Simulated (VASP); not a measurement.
Computed with PBE GGA, VASP's PBE PAW potentials (set 64) (plane waves; VASP).

A VASP calculation is set up with these files.

File KPOINTS:
```
Automatic mesh
0
Gamma
1 1 1
0 0 0
```

### INCAR
```
# general
SYSTEM    =Ga35GeN36
PREC      =Normal
ENCUT     =400
LREAL     =Auto   # projection in real space or not
LASPH     =.TRUE.
ISYM      =0
NELECT    =291.0

# electronic loop
EDIFF     =1E-6   # SCF stop (eV)
NELM      =100
NELMIN    =4
ALGO      =Fast   # Davidson, then RMM-DIIS
LMAXMIX   =4   # l cut-off of mixed one-centre charges

# smearing
ISMEAR    =0   # Gaussian
SIGMA     =0.05   # width (eV)

# functional
GGA       =PE

# spin
ISPIN     =2   # spin-polarised
MAGMOM    =72*0.0139
NUPDOWN   =1

# output
LWAVE     =.TRUE.
LCHARG    =.FALSE.
LORBIT    =11   # lm-projected

# other
LHYPERFINE=.TRUE.
```

POSCAR:
```
Ga35GeN36
1
    4.8683178927    -8.4321738171     0.0000000000
    4.8683178927     8.4321738171     0.0000000000
    0.0000000000     0.0000000000    10.5562839806
Ga N Ge
35 36 1
Direct
  0.2222174283   0.1110852828   0.2498760025
  0.1110947084   0.2221000636   0.9996423862
  0.2217473365   0.1102963562   0.7501257718
  0.1084059787   0.2194025338   0.5004614160
  0.2205244409   0.4435848912   0.2496783445
  0.1110848531   0.5555971078   0.9998633367
  0.2206924658   0.4435306717   0.7498871500
  0.1083549860   0.5550952659   0.5004879481
  0.2222439790   0.7777591871   0.2500042157
  0.1110579396   0.8886827291   0.9999665043
  0.2219540273   0.7776445153   0.7500661300
  0.1109505641   0.8886343246   0.4997650586
  0.5556358534   0.1111369312   0.2499869204
  0.4442198332   0.2220512786   0.9998381738
  0.5556510830   0.1108728365   0.7505550881
  0.4440316485   0.2196197847   0.5005131871
  0.5558408698   0.4436938794   0.2498400706
  0.4442675148   0.5554618631   0.0008960710
  0.5556342789   0.4432637248   0.7500450673
  0.5560553654   0.7787782181   0.2497650086
  0.4442566238   0.8887038532   0.9999491812
  0.5559474387   0.7786309258   0.7499494093
  0.4440742875   0.8904737285   0.5003429493
  0.8887509059   0.1110744440   0.2497961007
  0.7777944443   0.2221852989   0.0002619216
  0.8885311332   0.1109069167   0.7503739997
  0.7775266309   0.2219264788   0.4996367855
  0.8885312870   0.4442539064   0.2499341732
  0.7776696718   0.5555726756   0.9999999576
  0.8884366650   0.4439550640   0.7505209165
  0.7793504166   0.5552364102   0.5005565400
  0.8887350581   0.7776959043   0.2500270041
  0.7777361981   0.8887624791   0.9996896148
  0.8889661258   0.7776262491   0.7502111193
  0.7796118876   0.8904724821   0.5004551771
  0.2219595024   0.1107921413   0.4383583330
  0.1110020777   0.2220095831   0.1878166456
  0.2221533461   0.1109381990   0.9383224682
  0.1109119055   0.2216311736   0.6887144515
  0.2157294850   0.4409097052   0.4391520933
  0.1108563877   0.5555843060   0.1881319069
  0.2226740515   0.4446934302   0.9380462855
  0.1107350948   0.5554345014   0.6887165241
  0.2219549868   0.7773203495   0.4384482701
  0.1109553130   0.8887742131   0.1883441856
  0.2222123479   0.7776686011   0.9382929275
  0.1108852481   0.8884986324   0.6881063958
  0.5557364076   0.1109877233   0.4380483519
  0.4443884110   0.2221179288   0.1880375752
  0.5555643960   0.1110451085   0.9386312509
  0.4439389210   0.2214864116   0.6887975749
  0.5576630610   0.4414552809   0.4393314013
  0.4440689372   0.5553547965   0.1896432237
  0.5551092431   0.4446212139   0.9382121152
  0.4441632341   0.5551587022   0.6866724994
  0.5579868549   0.7826661682   0.4392535869
  0.4444446180   0.8888461264   0.1881570697
  0.5551888168   0.7771027709   0.9381127383
  0.4441105339   0.8886360316   0.6886733308
  0.8881896225   0.1108841524   0.4378565025
  0.7777476189   0.2221871524   0.1882372293
  0.8887861091   0.1110505910   0.9384317478
  0.7775545986   0.2219575092   0.6881269001
  0.8880305122   0.4436144909   0.4379692002
  0.7775030846   0.5555306463   0.1881616007
  0.8887568570   0.4443793930   0.9386457647
  0.7775342039   0.5553922147   0.6888545972
  0.8886672896   0.7774216492   0.4384749757
  0.7776462076   0.8887664064   0.1879474946
  0.8888394254   0.7776519771   0.9384114202
  0.7777610342   0.8885579998   0.6887387874
  0.4436363262   0.5549154568   0.4961078730
```

POTCAR, in this order: Ga N Ge (PBE.64 set). Program: vasp_gam. Read from the step before: WAVECAR.

What VASP printed:

**OUTCAR**
```
 ion  position               nearest neighbor table
   1  0.222  0.111  0.250-  49 1.98  45 1.98  37 1.98  36 1.99  14 3.24  10 3.24  12 3.24   2 3.24
                            16 3.24   4 3.24  17 3.24   9 3.25   5 3.25  13 3.25  32 3.25  24 3.25
   2  0.111  0.222  1.000-  38 1.98  62 1.98  42 1.99  37 1.99   7 3.23  26 3.23   5 3.23   3 3.23
                             1 3.24  24 3.24  14 3.24  18 3.24  25 3.25  33 3.25  10 3.25   6 3.25
   3  0.222  0.110  0.750-  47 1.98  51 1.98  39 1.98  38 1.99  10 3.23   2 3.23  16 3.23   4 3.23
                            14 3.24  12 3.24  34 3.24  11 3.24  19 3.25  26 3.25  15 3.25   7 3.25
   4  0.108  0.219  0.500-  60 1.97  40 1.98  36 1.98  39 1.99  35 3.20  26 3.22  24 3.23  12 3.23
                            27 3.23   3 3.23   7 3.24   1 3.24   5 3.25  16 3.27   8 3.27
   5  0.221  0.444  0.250-  41 1.98  37 1.98  53 1.99  40 2.00   6 3.23   2 3.23  18 3.23  24 3.23
                            28 3.24   9 3.25   1 3.25   8 3.25   4 3.25  17 3.26  20 3.27
   6  0.111  0.556  1.000-  46 1.98  66 1.98  42 1.99  41 1.99   5 3.23  30 3.23   7 3.23  11 3.23
                             9 3.24  28 3.24  10 3.24  21 3.24  18 3.24  25 3.25  29 3.25   2 3.25
   7  0.221  0.444  0.750-  43 1.98  39 1.98  42 1.99  55 2.00   2 3.23   6 3.23  26 3.24  30 3.24
                             8 3.24   4 3.24  11 3.25   3 3.25  18 3.25  19 3.26  22 3.26
   8  0.108  0.555  0.500-  64 1.97  40 1.98  44 1.99  43 1.99  31 3.20  30 3.23  28 3.23  27 3.23
                            11 3.23  12 3.23   7 3.24   9 3.24   5 3.25  23 3.27   4 3.27
   9  0.222  0.778  0.250-  41 1.98  57 1.98  45 1.98  44 1.99  12 3.23  21 3.24  10 3.24   6 3.24
                            23 3.24   8 3.24  20 3.25   5 3.25   1 3.25  13 3.25  32 3.25  28 3.25
  10  0.111  0.889  1.000-  70 1.98  46 1.98  38 1.98  45 1.99   3 3.23  34 3.23  11 3.23   9 3.24
                             1 3.24  32 3.24   6 3.24  21 3.24  29 3.24  14 3.24  33 3.25   2 3.25
  11  0.222  0.778  0.750-  59 1.98  47 1.98  43 1.98  46 1.99  23 3.23   6 3.23  10 3.23   8 3.23
                            21 3.24  12 3.24   3 3.24  34 3.24  15 3.25   7 3.25  22 3.25  30 3.25
  12  0.111  0.889  0.500-  36 1.98  68 1.98  44 1.98  47 1.99  16 3.23   4 3.23   9 3.23  32 3.23
                            23 3.23   8 3.23  35 3.24   1 3.24   3 3.24  31 3.24  11 3.24  34 3.24
  13  0.556  0.111  0.250-  61 1.98  49 1.98  57 1.98  48 1.99  16 3.23  27 3.23  23 3.23  25 3.23
                            17 3.24  21 3.24  20 3.24  14 3.24  28 3.24  24 3.24   9 3.25   1 3.25
  14  0.444  0.222  1.000-  38 1.98  50 1.98  54 1.99  49 1.99  19 3.23  15 3.23  17 3.23   3 3.24
                             1 3.24  13 3.24   2 3.24  10 3.24  21 3.25  18 3.25  29 3.25  25 3.25
  15  0.556  0.111  0.751-  63 1.98  59 1.98  51 1.98  50 1.99  16 3.23  23 3.23  21 3.23  14 3.23
                            25 3.23  22 3.24  19 3.24  26 3.24  30 3.24  27 3.24  11 3.25   3 3.25
  16  0.444  0.220  0.501-  48 1.97  52 1.98  36 1.98  51 1.99  23 3.20  15 3.23  13 3.23  12 3.23
                             3 3.23  27 3.24  19 3.24   1 3.24  17 3.25  31 3.27   4 3.27
  17  0.556  0.444  0.250-  49 1.98  65 1.98  53 1.99  52 2.00  18 3.23  29 3.23  14 3.23  28 3.24
                            13 3.24   1 3.24  32 3.25  31 3.25  16 3.25  20 3.26   5 3.26
  18  0.444  0.555  0.001-  42 1.98  54 1.98  58 1.98  53 1.99  20 3.23  17 3.23   5 3.23  21 3.24
                             6 3.24   2 3.24  29 3.25  33 3.25  14 3.25  22 3.25  19 3.25   7 3.25
  19  0.556  0.443  0.750-  51 1.98  67 1.98  54 1.99  55 2.00  14 3.23  29 3.24  15 3.24  30 3.24
                            31 3.24  16 3.24   3 3.25  18 3.25  34 3.25   7 3.26  22 3.26
  20  0.556  0.779  0.250-  57 1.98  69 1.98  53 1.99  56 2.00  18 3.23  21 3.23  33 3.23  24 3.24
                            13 3.24  32 3.24   9 3.25  23 3.25  35 3.25  17 3.26   5 3.27
  21  0.444  0.889  1.000-  46 1.98  50 1.98  58 1.99  57 1.99  15 3.23  20 3.23  22 3.23  11 3.24
                             9 3.24  13 3.24   6 3.24  10 3.24  18 3.24  14 3.25  33 3.25  25 3.25
  22  0.556  0.779  0.750-  71 1.98  59 1.98  58 1.99  55 2.00  33 3.23  21 3.23  15 3.24  26 3.24
                            35 3.24  23 3.24  11 3.25  34 3.25  18 3.25   7 3.26  19 3.26
  23  0.444  0.890  0.500-  48 1.97  56 1.98  44 1.98  59 1.99  16 3.20  15 3.23  13 3.23  11 3.23
                            12 3.23  27 3.24   9 3.24  22 3.24  20 3.25  35 3.27   8 3.27
  24  0.889  0.111  0.250-  61 1.98  69 1.98  37 1.98  60 1.99   4 3.23  25 3.23   5 3.23  35 3.23
                            27 3.23  20 3.24  33 3.24   2 3.24  13 3.24  28 3.25  32 3.25   1 3.25
  25  0.778  0.222  0.000-  66 1.98  62 1.98  50 1.98  61 1.98  24 3.23  30 3.23  28 3.23  15 3.23
                            13 3.23  26 3.23   2 3.25   6 3.25  33 3.25  29 3.25  14 3.25  21 3.25
  26  0.889  0.111  0.750-  63 1.98  71 1.98  39 1.98  62 1.99   4 3.22  35 3.23  33 3.23   2 3.23
                            25 3.23   7 3.24  22 3.24  15 3.24  27 3.24  30 3.24  34 3.25   3 3.25
  27  0.778  0.222  0.500-  64 1.98  60 1.98  48 1.98  63 1.99  13 3.23   8 3.23   4 3.23  24 3.23
                            28 3.23  16 3.24  31 3.24  23 3.24  35 3.24  26 3.24  15 3.24  30 3.24
  28  0.889  0.444  0.250-  61 1.98  65 1.98  64 1.98  41 1.98   8 3.23  31 3.23  25 3.23  27 3.23
                             5 3.24  29 3.24  17 3.24   6 3.24  13 3.24  24 3.25  32 3.25   9 3.25
  29  0.778  0.556  1.000-  70 1.98  66 1.98  65 1.99  54 1.99  30 3.23  17 3.23  34 3.23  19 3.24
                            28 3.24  32 3.24  33 3.24  10 3.24  18 3.25   6 3.25  25 3.25  14 3.25
  30  0.888  0.444  0.751-  63 1.98  67 1.98  43 1.98  66 1.99   8 3.23  31 3.23  25 3.23  29 3.23
                             6 3.23  19 3.24   7 3.24  15 3.24  26 3.24  27 3.24  34 3.25  11 3.25
  31  0.779  0.555  0.501-  64 1.97  52 1.98  68 1.98  67 1.99   8 3.20  30 3.23  28 3.23  34 3.23
                            27 3.24  12 3.24  19 3.24  32 3.24  17 3.25  35 3.26  16 3.27
  32  0.889  0.778  0.250-  45 1.98  65 1.98  69 1.98  68 1.99  12 3.23  29 3.24  10 3.24  33 3.24
                            35 3.24  31 3.24  20 3.24  28 3.25  24 3.25   1 3.25  17 3.25   9 3.25
  33  0.778  0.889  1.000-  70 1.98  62 1.98  58 1.99  69 1.99  26 3.23  22 3.23  34 3.23  20 3.23
                            24 3.24  32 3.24  29 3.24   2 3.25  10 3.25  18 3.25  25 3.25  21 3.25
  34  0.889  0.778  0.750-  71 1.98  67 1.98  47 1.98  70 1.99  33 3.23  10 3.23  29 3.23  35 3.23
                            31 3.23  12 3.24   3 3.24  11 3.24  30 3.25  26 3.25  22 3.25  19 3.25
  35  0.780  0.890  0.500-  60 1.97  56 1.98  68 1.98  71 1.99   4 3.20  26 3.23  24 3.23  34 3.23
                            12 3.24  27 3.24  32 3.24  22 3.24  20 3.25  31 3.26  23 3.27
  36  0.222  0.111  0.438-  12 1.98  16 1.98   4 1.98   1 1.99
  37  0.111  0.222  0.188-   5 1.98   1 1.98  24 1.98   2 1.99
  38  0.222  0.111  0.938-  14 1.98   2 1.98  10 1.98   3 1.99
  39  0.111  0.222  0.689-   7 1.98   3 1.98  26 1.98   4 1.99
...
```

### OSZICAR
```
       N       E                     dE             d eps       ncg     rms          rms(c)
DAV:   1    -0.423412191906E+03   -0.42341E+03   -0.21507E-05   896   0.153E-02    0.591E-03
RMM:   2    -0.423412190112E+03    0.17941E-05   -0.63309E-06   667   0.453E-03    0.184E-03
RMM:   3    -0.423412190200E+03   -0.88065E-07   -0.47124E-06   721   0.310E-03    0.181E-03
RMM:   4    -0.423412190124E+03    0.75775E-07   -0.39286E-07   495   0.130E-03
   1 F= -.42341219E+03 E0= -.42341219E+03  d E =-.171129E-12  mag=     1.0000
```

OUTCAR:
```
------------------------ aborting loop because EDIFF is reached ----------------------------------------
  FORCE on cell =-STRESS in cart. coord.  units (eV):
  Direction    XX          YY          ZZ          XY          YZ          ZX
  --------------------------------------------------------------------------------------
  Total       25.4929941     25.7902201     13.3828824     -0.0486286     -0.0348051     -0.0362296
  in kB       47.1272272     47.6766893     24.7400575     -0.0898965     -0.0643420     -0.0669753
  external PRESSURE =      39.8479913 kB  Pullay stress =       0.0000000 kB
  volume of cell :      866.68
      direct lattice vectors                 reciprocal lattice vectors
     4.868317893 -8.432173817  0.000000000     0.102704879 -0.059296690  0.000000000
     4.868317893  8.432173817  0.000000000     0.102704879  0.059296690  0.000000000
     0.000000000  0.000000000 10.556283981     0.000000000  0.000000000  0.094730305
 POSITION                                       TOTAL-FORCE (eV/Angst)
 -----------------------------------------------------------------------------------
      1.62262     -0.93709      2.63776        -0.007006      0.006023     -0.001277
      1.62210      0.93602     10.55251         0.004670     -0.001682     -0.010803
      1.61649     -0.93977      7.91854         0.001831     -0.006913     -0.005411
      1.59588      0.93594      5.28301         0.002553     -0.003961      0.005476
      3.23310      1.88088      2.63568         0.000892     -0.006295      0.003328
      3.24562      3.74820     10.55484        -0.003415      0.001014      0.001353
      3.23365      1.87901      7.91602         0.005804     -0.004917     -0.009160
      3.22989      3.76699      5.28329         0.001689     -0.007478     -0.004539
      4.86833      4.68420      2.63912        -0.010458      0.002169      0.000627
      4.86706      6.55707     10.55593         0.003786      0.007515      0.015855
      4.86636      4.68568      7.91791         0.000628      0.003317     -0.002180
      4.86630      6.55756      5.27566        -0.011225     -0.009782      0.007807
      3.24606     -3.74809      2.63893        -0.011169     -0.000038      0.002771
      3.24362     -1.87336     10.55458         0.007664     -0.001388     -0.004302
      3.24485     -3.75045      7.92307         0.001104      0.009279     -0.014541
      3.23087     -1.89228      5.28356         0.004939      0.009397      0.012422
      4.86605     -0.94564      2.63738         0.003932      0.008063     -0.008828
      4.86700      0.93761      0.00946         0.013542     -0.011963      0.021629
      4.86295     -0.94753      7.91769         0.005503      0.008952     -0.004925
      6.49839      1.87804      2.63659         0.000424     -0.000173      0.004226
      6.48928      3.74766     10.55575         0.007610     -0.004326     -0.006404
      6.49715      1.87771      7.91668        -0.003336     -0.001848     -0.002673
      6.49700      3.76412      5.28176         0.007053     -0.000137      0.011567
      4.86747     -6.55750      2.63692        -0.007275     -0.006675      0.005217
      4.86822     -4.68499      0.00276        -0.006004      0.002773      0.012277
      4.86558     -6.55706      7.92116         0.006996      0.006170      0.001453
      4.86566     -4.68492      5.27431        -0.011511     -0.000634     -0.017258
      6.48842     -3.74622      2.63838         0.007073     -0.000051      0.004622
      6.49065     -1.87276     10.55628        -0.010679      0.006149     -0.008316
      6.48651     -3.74795      7.92271         0.005305     -0.003055     -0.006174
      6.49719     -1.88977      5.28402        -0.000484      0.001677      0.007625
      8.11272     -0.93630      2.63936         0.003551      0.001995     -0.005869
      8.11305      0.93619     10.55301        -0.001784     -0.002464      0.003601
      8.11350     -0.93884      7.91944        -0.003536     -0.003737     -0.007044
      8.13050      0.93480      5.28295         0.003861      0.008862     -0.001781
      1.61994     -0.93738      4.62744         0.001836      0.002389      0.003729
      1.62121      0.93603      1.98265         0.004290      0.007147      0.005428
      1.62160     -0.93779      9.90520        -0.010545      0.000213     -0.002735
      1.61893      0.93360      7.27027        -0.008407      0.003096      0.006538
      3.19673      1.89876      4.63581         0.016813     -0.006617      0.002980
      3.24445      3.75002      1.98597        -0.000959     -0.008530     -0.018051
      3.24896      1.87211      9.90228        -0.011101      0.001103      0.001230
      3.24313      3.74978      7.27029         0.003046      0.003220      0.007398
      4.86479      4.68294      4.62838         0.000138      0.007351      0.004252
      4.86700      6.55870      1.98821         0.007161     -0.010237      0.006770
      4.86774      4.68370      9.90489        -0.000293      0.005797      0.000511
      4.86532      6.55697      7.26385        -0.005137      0.002742     -0.003155
      3.24583     -3.75020      4.62416         0.002033     -0.002266     -0.005941
      3.24476     -1.87422      1.98498         0.000596      0.003002      0.001177
      3.24527     -3.74826      9.90846        -0.002076     -0.003857      0.000569
      3.23950     -1.87576      7.27114        -0.001490      0.002873      0.000519
      4.86403     -0.97988      4.63771         0.000579     -0.001261      0.007399
      4.86551      0.93838      2.00193        -0.001210     -0.001262     -0.001504
      4.86701     -0.93165      9.90403        -0.002579     -0.009543     -0.001462
      4.86502      0.93593      7.24871        -0.001843      0.006284     -0.015884
      6.52673      1.89454      4.63689        -0.002230     -0.006356      0.003517
      6.49088      3.74727      1.98624        -0.006331      0.002111     -0.007381
      6.48602      1.87122      9.90298         0.001333      0.006085      0.000299
      6.48823      3.74832      7.26983        -0.008034     -0.002079      0.002462
      4.86381     -6.55437      4.62214        -0.006012     -0.003176      0.008650
      4.86800     -4.68458      1.98709        -0.003355      0.004624      0.006045
      4.86752     -6.55800      9.90635        -0.000711      0.002378      0.004660
      4.86594     -4.68489      7.26406         0.006904     -0.003552      0.001268
      6.48287     -3.74739      4.62333         0.002714     -0.001227      0.004171
      6.48963     -1.87171      1.98629        -0.006006     -0.003493     -0.002291
      6.49013     -3.74707      9.90861        -0.003952     -0.003462     -0.004224
      6.48911     -1.87314      7.27174         0.006442     -0.001149     -0.001419
      8.11105     -0.93804      4.62867        -0.001790      0.001735      0.003006
      8.11263      0.93698      1.98403        -0.000462     -0.001816     -0.001815
      8.11301     -0.93755      9.90614         0.003882     -0.000322     -0.007807
      8.11217      0.93426      7.27052         0.005670     -0.004667      0.003121
      4.86127      0.93832      5.23706         0.008556      0.006883     -0.012400
 -----------------------------------------------------------------------------------
    total drift:                               -0.074476     -0.000886     -0.510478
  FREE ENERGIE OF THE ION-ELECTRON SYSTEM (eV)
  ---------------------------------------------------
  free  energy   TOTEN  =      -423.4121901243 eV

  energy  without entropy=     -423.4121901243  energy(sigma->0) =     -423.41219012

 total charge

# of ion       s       p       d       tot
------------------------------------------
    1        1.007   1.348   0.357   2.712
    2        1.004   1.351   0.359   2.714
    3        1.006   1.355   0.360   2.721
    4        1.009   1.364   0.363   2.737
    5        1.004   1.346   0.355   2.706
    6        1.004   1.350   0.359   2.713
    7        1.005   1.347   0.356   2.708
    8        1.009   1.363   0.363   2.735
    9        1.007   1.348   0.357   2.712
   10        1.004   1.351   0.359   2.713
   11        1.005   1.354   0.360   2.719
   12        1.005   1.355   0.360   2.719
...
```
(Selected blocks of OUTCAR.)

At this cut-off the stress carries a Pulay error, which pulls relaxed volumes low. The cell is charged, with a uniform compensating background.  The supercell is sampled at Γ alone, which is coarse: total energies, pressure and levels can be off, energies of defects by several tenths of an eV.

The cell is a supercell with a defect, built from GaN (wurtzite): Ge_Ga, charge -2. Ge on a Ga site is a shallow donor, so this charge state is hypothetical: the added electrons go into conduction-band-like states of the small cell, and the energy isn't that of a stable, bound -2 defect.
